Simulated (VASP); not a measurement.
# Fe2Mo (Fd-3m) in VASP: single point with r2SCAN

Aim: the single point of Fe2Mo with r2SCAN.

All numbers are computed with VASP 6.6.1; they aren't measurements. Logs are shortened: lines on timing, memory, paths and dates and some standing lists are left out, and cuts for length are marked.

## Step 1: The crystal as given

It takes space group Fd-3m (No. 227, cubic). The conventional cell has a = 6.780 Å, b = 6.780 Å, c = 6.780 Å, α = 90.00°, β = 90.00°, γ = 90.00°. Fe (site symmetry -3m) has 6 Fe at 2.40 Å as nearest neighbours. Mo (site symmetry -43m) is surrounded by 12 Fe at 2.81 Å and 4 Mo at 2.94 Å.

The cell was built by a generator and needn't be a form met in nature.

## Step 2: Single point, r2SCAN, collinear spin, typed start

File POSCAR:

```
Fe2Mo
1.0
    0.0000000000      3.3899488922      3.3899488922
    3.3899488922      0.0000000000      3.3899488922
    3.3899488922      3.3899488922      0.0000000000
Fe Mo
4 2
Direct
    0.6250000000      0.6250000000      0.6250000000
    0.1250000000      0.6250000000      0.6250000000
    0.6250000000      0.6250000000      0.1250000000
    0.6250000000      0.1250000000      0.6250000000
    0.0000000000      0.0000000000      0.0000000000
    0.2500000000      0.2500000000      0.2500000000
```

File INCAR.step1:

```
PREC = Accurate
ENCUT = 520
ISMEAR = 0
SIGMA = 0.1
LREAL = F
LASPH = T
NELM = 150
ISPIN = 2
MAGMOM = 2.77 2.77 2.77 2.77 0 0
LMAXMIX = 4
NBANDS = 43
GGA = PE
ALGO = Normal
EDIFF = 1E-4
LWAVE = T
LCHARG = F
```

File INCAR.step2:

```
PREC = Accurate
ENCUT = 520
EDIFF = 1E-6
ISMEAR = 0
SIGMA = 0.1
LREAL = F
LASPH = T
NELM = 150
ALGO = Normal
ISIF = 2
LWAVE = F
LCHARG = F
ISPIN = 2
MAGMOM = 2.77 2.77 2.77 2.77 0 0
LORBIT = 11
LMAXMIX = 4
METAGGA = R2SCAN
LMIXTAU = T
NBANDS = 43
ISTART = 1
```

File KPOINTS:

```
Automatic mesh
0
Gamma
  4 4 4
```

Potentials or basis: VASP PAW PBE potentials, release 64 (Fe, Mo_sv).

Started as:

```bash
> cat potpaw_PBE.64/Fe/POTCAR potpaw_PBE.64/Mo_sv/POTCAR > POTCAR
> cp INCAR.step1 INCAR
> mpirun -np 1 vasp_std > vasp.out
> cp INCAR.step2 INCAR
> mpirun -np 1 vasp_std > vasp.out
```

OUTCAR:

```text
PREC = Accurate
   ENCUT = 520
   EDIFF = 1E-6
   ISMEAR = 0
   LREAL = F
   LASPH = T
   NELM = 150
   ISIF = 2
   ISPIN = 2
   LORBIT = 11
   METAGGA = R2SCAN
   ISTART = 1

 ion  position               nearest neighbor table
   1  0.625  0.625  0.625-   2 2.40   3 2.40   4 2.40   3 2.40   4 2.40   2 2.40   6 2.81   5 2.81
                             6 2.81   5 2.81   6 2.81   5 2.81
   2  0.125  0.625  0.625-   1 2.40   3 2.40   4 2.40   1 2.40   3 2.40   4 2.40   5 2.81   6 2.81
                             5 2.81   5 2.81   6 2.81   6 2.81
   3  0.625  0.625  0.125-   1 2.40   1 2.40   2 2.40   4 2.40   4 2.40   2 2.40   6 2.81   5 2.81
                             6 2.81   5 2.81   6 2.81   5 2.81
   4  0.625  0.125  0.625-   1 2.40   3 2.40   1 2.40   2 2.40   3 2.40   2 2.40   5 2.81   6 2.81
                             5 2.81   6 2.81   6 2.81   5 2.81
   5  0.000  0.000  0.000-   1 2.81   3 2.81   4 2.81   1 2.81   2 2.81   3 2.81   1 2.81   2 2.81
                             4 2.81   2 2.81   3 2.81   4 2.81   6 2.94   6 2.94   6 2.94   6 2.94
   6  0.250  0.250  0.250-   2 2.81   3 2.81   4 2.81   1 2.81   2 2.81   4 2.81   1 2.81   2 2.81
                             3 2.81   1 2.81   3 2.81   4 2.81   5 2.94   5 2.94   5 2.94   5 2.94

  LATTYP: Found a face centered cubic cell.
 ALAT       =     6.7798977844

  Lattice vectors:

 A1 = (   0.0000000000,   3.3899488922,   3.3899488922)
 A2 = (   3.3899488922,   0.0000000000,   3.3899488922)
 A3 = (   3.3899488922,   3.3899488922,   0.0000000000)

Analysis of symmetry for initial positions (statically):
=====================================================================
 Subroutine PRICEL returns:
 Original cell was already a primitive cell.

 Routine SETGRP: Setting up the symmetry group for a
 face centered cubic supercell.

 Subroutine GETGRP returns: Found 48 space group operations
 (whereof 24 operations were pure point group operations)
 out of a pool of 48 trial point group operations.

The static configuration has the point symmetry T_d .
 The point group associated with its full space group is O_h .

Analysis of symmetry for dynamics (positions and initial velocities):
=====================================================================
 Subroutine PRICEL returns:
 Original cell was already a primitive cell.

 Routine SETGRP: Setting up the symmetry group for a
 face centered cubic supercell.

 Subroutine GETGRP returns: Found 48 space group operations
 (whereof 24 operations were pure point group operations)
 out of a pool of 48 trial point group operations.

The dynamic configuration has the point symmetry T_d .
 The point group associated with its full space group is O_h .

Analysis of structural, dynamic, and magnetic symmetry:
[... 147 lines left out ...]
  ext. energy  EPLUGINS =         0.00000000
  ---------------------------------------------------
  free energy    TOTEN  =      -108.68182297 eV

  energy without entropy =     -108.65134812  energy(sigma->0) =     -108.66658555

 E-fermi :   8.3840     XC(G=0): -14.3314

 val. band max:        8.3425812604   @ k =  -0.2500   0.5000   0.2500
 cond. band min:       8.4137228714   @ k =   0.5000   0.0000   0.0000
 fundamental gap:      0.0711416110
 Fermi energy:         8.3840003520

 spin component 1

 k-point     1 :       0.0000    0.0000    0.0000
  band No.  band energies     occupation
      1     -54.5457      1.00000
      2     -54.4370      1.00000
      3     -27.9797      1.00000
      4     -27.9797      1.00000
      5     -27.9797      1.00000
      6     -27.6940      1.00000
[... 349 lines left out ...]
     41      10.1595      0.00000
     42      10.1595      0.00000
 Fermi energy:         8.3840003520

 spin component 2

 k-point     1 :       0.0000    0.0000    0.0000
  band No.  band energies     occupation
      1     -54.4000      1.00000
      2     -54.2962      1.00000
      3     -27.7944      1.00000
      4     -27.7944      1.00000
      5     -27.7944      1.00000
      6     -27.5298      1.00000
[... 349 lines left out ...]
     41      11.5943      0.00000
     42      11.5943      0.00000
 [bands above 42 left out]

------------------------ aborting loop because EDIFF is reached ----------------------------------------

  FORCE on cell =-STRESS in cart. coord.  units (eV):
  Direction    XX          YY          ZZ          XY          YZ          ZX
  --------------------------------------------------------------------------------------
  -------------------------------------------------------------------------------------
  Total        0.0375420      0.0375420      0.0375420      0.0000000      0.0000000      0.0000000
  in kB        0.7720028      0.7720028      0.7720028      0.0000000      0.0000000      0.0000000
  external PRESSURE =       0.7720028 kB  Pullay stress =       0.0000000 kB

 VOLUME and BASIS-vectors are now :
 -----------------------------------------------------------------------------
  energy-cutoff  :      520.00
  volume of cell :       77.91
      direct lattice vectors                 reciprocal lattice vectors
     0.000000000  3.389948892  3.389948892    -0.147494849  0.147494849  0.147494849
     3.389948892  0.000000000  3.389948892     0.147494849 -0.147494849  0.147494849
     3.389948892  3.389948892  0.000000000     0.147494849  0.147494849 -0.147494849

 POSITION                                       TOTAL-FORCE (eV/Angst)
 -----------------------------------------------------------------------------------
      4.23744      4.23744      4.23744        -0.000000     -0.000000     -0.000000
      4.23744      2.54246      2.54246        -0.000000     -0.000000     -0.000000
      2.54246      2.54246      4.23744        -0.000000     -0.000000     -0.000000
      2.54246      4.23744      2.54246        -0.000000     -0.000000     -0.000000
      0.00000      0.00000      0.00000         0.000000      0.000000      0.000000
      1.69497      1.69497      1.69497        -0.000000     -0.000000     -0.000000
 -----------------------------------------------------------------------------------
    total drift:                                0.000000     -0.000000      0.000000

  FREE ENERGIE OF THE ION-ELECTRON SYSTEM (eV)
  ---------------------------------------------------
  free  energy   TOTEN  =      -108.6818229711 eV

  energy  without entropy=     -108.6513481223  energy(sigma->0) =     -108.66658555

 total charge

# of ion       s       p       d       tot
------------------------------------------
    1        0.535   0.640   6.189   7.364
    2        0.535   0.640   6.189   7.364
    3        0.535   0.640   6.189   7.364
    4        0.535   0.640   6.189   7.364
    5        2.330   6.187   3.698  12.215
    6        2.330   6.187   3.698  12.215
--------------------------------------------------
tot          6.800  14.932  32.154  53.886

 magnetization (x)

# of ion       s       p       d       tot
------------------------------------------
    1       -0.000  -0.071   2.659   2.588
    2       -0.000  -0.071   2.659   2.588
    3       -0.000  -0.071   2.659   2.588
    4       -0.000  -0.071   2.659   2.588
    5       -0.011  -0.036   0.179   0.132
    6       -0.011  -0.036   0.179   0.132
--------------------------------------------------
tot         -0.023  -0.355  10.993  10.615
```

OUTCAR.step1:

```text
PREC = Accurate
   ENCUT = 520
   ISMEAR = 0
   LREAL = F
[... 970 lines left out ...]
      2.54246      2.54246      4.23744         0.000000      0.000000     -0.000000
      2.54246      4.23744      2.54246         0.000000      0.000000     -0.000000
      0.00000      0.00000      0.00000        -0.000000     -0.000000     -0.000000
      1.69497      1.69497      1.69497         0.000000      0.000000      0.000000
 -----------------------------------------------------------------------------------
    total drift:                                0.000000     -0.000000      0.000000

  FREE ENERGIE OF THE ION-ELECTRON SYSTEM (eV)
  ---------------------------------------------------
  free  energy   TOTEN  =       -54.6382074513 eV

  energy  without entropy=      -54.5913666194  energy(sigma->0) =      -54.61478704
```

Wall time 10 min (1 thread of Intel Xeon Platinum 8259CL at 2.50GHz (Skylake/Cascade Lake), shared host); peak memory 0.27 GiB.

Results:

```
Free energy                                           : -108.6818 eV
Pressure                                              : 0.1 GPa
Band gap on the k mesh                                : none (metal or under the smearing width)
Net moment                                            : 10.38 μB per cell
Site moments                                          : Fe +2.59; Mo +0.13 μB
Valence electrons inside the program's atomic spheres : Fe 7.36; Mo 12.21
```

Caveat: the k mesh is coarse (spacing up to 0.40 Å⁻¹), so the values aren't converged; the PAW data sets were made with another functional, which shifts forces and pressure a little.
